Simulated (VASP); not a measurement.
All values below come from LDA (Ceperley-Alder, Perdew-Zunger), VASP's LDA PAW potentials (set 64) (plane waves; VASP).

Input for VASP

POSCAR:
```
K
1.0
 -1.5527092746   1.5527092746   1.5527092746
  1.5527092746  -1.5527092746   1.5527092746
  1.5527092746   1.5527092746  -1.5527092746
K
1
Cart
  0.0000000000   0.0000000000   0.0000000000
```

**INCAR**
```
! general
SYSTEM  = K
PREC    = Accurate
ENCUT   = 500
LREAL   = .FALSE.
LASPH   = .TRUE.

! electronic loop
EDIFF   = 1E-6
NELM    = 100
ALGO    = Normal

! smearing
ISMEAR  = 1
SIGMA   = 0.1

! ions
IBRION  = 2
NSW     = 40
ISIF    = 3
EDIFFG  = -0.02
PSTRESS = 450

! output
LWAVE   = .FALSE.
LCHARG  = .FALSE.
```

**KPOINTS**
```
Automatic mesh
0
Gamma
16 16 16
0 0 0
```

POTCAR, in this order: K_sv (LDA.64 set). Program: vasp_std.

Output of the run:

**OSZICAR**
```
       N       E                     dE             d eps       ncg     rms          rms(c)
DAV:   1     0.545511071725E+02    0.54551E+02   -0.49784E+03  2352   0.108E+03
DAV:   2     0.286879477222E+01   -0.51682E+02   -0.51124E+02  2560   0.240E+02
DAV:   3     0.208470493784E+01   -0.78409E+00   -0.75061E+00  3440   0.289E+01
DAV:   4     0.206927938167E+01   -0.15426E-01   -0.15444E-01  3072   0.285E+00
DAV:   5     0.206868790945E+01   -0.59147E-03   -0.59163E-03  3480   0.218E-01    0.714E+00
DAV:   6     0.209824989224E+01    0.29562E-01   -0.75313E-02  3232   0.295E+00    0.427E+00
DAV:   7     0.209665392120E+01   -0.15960E-02   -0.47697E-02  3280   0.211E+00    0.105E+00
DAV:   8     0.209595116318E+01   -0.70276E-03   -0.36036E-03  3512   0.711E-01    0.183E-01
DAV:   9     0.209603622427E+01    0.85061E-04   -0.14648E-04  3152   0.146E-01    0.111E-01
DAV:  10     0.209602739767E+01   -0.88266E-05   -0.66727E-06  3632   0.268E-02    0.214E-03
DAV:  11     0.209602732521E+01   -0.72453E-07   -0.11053E-07  1536   0.301E-03
   1 F= 0.63016699E+01 E0= 0.63017310E+01  d E =0.630167E+01
       N       E                     dE             d eps       ncg     rms          rms(c)
DAV:   1     0.212449899786E+01    0.28472E-01   -0.11766E-01  2608   0.455E+00    0.456E-01
DAV:   2     0.212846902767E+01    0.39700E-02   -0.93566E-03  2552   0.124E+00    0.186E-01
DAV:   3     0.212926626455E+01    0.79724E-03   -0.41316E-03  3328   0.621E-01    0.915E-02
DAV:   4     0.212921291734E+01   -0.53347E-04   -0.84629E-05  3560   0.117E-01    0.377E-02
DAV:   5     0.212917365831E+01   -0.39259E-04   -0.74975E-05  3144   0.390E-02    0.143E-02
DAV:   6     0.212917165531E+01   -0.20030E-05   -0.19968E-06  3208   0.135E-02    0.927E-04
DAV:   7     0.212917161557E+01   -0.39735E-07   -0.11823E-07  1160   0.326E-03
   2 F= 0.63014297E+01 E0= 0.63014428E+01  d E =-.240255E-03
```

**OUTCAR**
```
------------------------ aborting loop because EDIFF is reached ----------------------------------------
  FORCE on cell =-STRESS in cart. coord.  units (eV):
  Direction    XX          YY          ZZ          XY          YZ          ZX
  --------------------------------------------------------------------------------------
  Total        4.1764521      4.1764521      4.1764521     -0.0000000     -0.0000000     -0.0000000
  in kB      450.4523528    450.4523528    450.4523528     -0.0000000     -0.0000000     -0.0000000
  external PRESSURE =       0.4523528 kB  Pullay stress =     450.0000000 kB
  volume of cell :       14.85
      direct lattice vectors                 reciprocal lattice vectors
    -1.548589868  1.548589868  1.548589868     0.000000000  0.322874384  0.322874384
     1.548589868 -1.548589868  1.548589868     0.322874384  0.000000000  0.322874384
     1.548589868  1.548589868 -1.548589868     0.322874384  0.322874384  0.000000000
 POSITION                                       TOTAL-FORCE (eV/Angst)
 -----------------------------------------------------------------------------------
      1.54859      1.54859      1.54859         0.000000     -0.000000     -0.000000
 -----------------------------------------------------------------------------------
    total drift:                                0.000000     -0.000000      0.000000
  FREE ENERGIE OF THE ION-ELECTRON SYSTEM (eV)
  ---------------------------------------------------
  free  energy   TOTEN  =         2.1291716156 eV

  energy  without entropy=        2.1292108865  energy(sigma->0) =        2.12918471
  enthalpy is  TOTEN    =         6.3014296796 eV   P V=        4.1722580640

 reached required accuracy - stopping structural energy minimisation
```
(Selected blocks of OUTCAR.)

CONTCAR:
```
K
   1.00000000000000
    -1.5485898675414291    1.5485898675414291    1.5485898675414291
     1.5485898675414291   -1.5485898675414291    1.5485898675414291
     1.5485898675414291    1.5485898675414291   -1.5485898675414291
  K
     1
Direct
     1.0000000000000000    1.0000000000000000    1.0000000000000000
```

The compound is K in the bcc structure. This run relaxes it under an external pressure of 45 GPa, where real potassium is no longer bcc, so the cell is hypothetical. Symmetry was kept, so distortions that lower it aren't found.
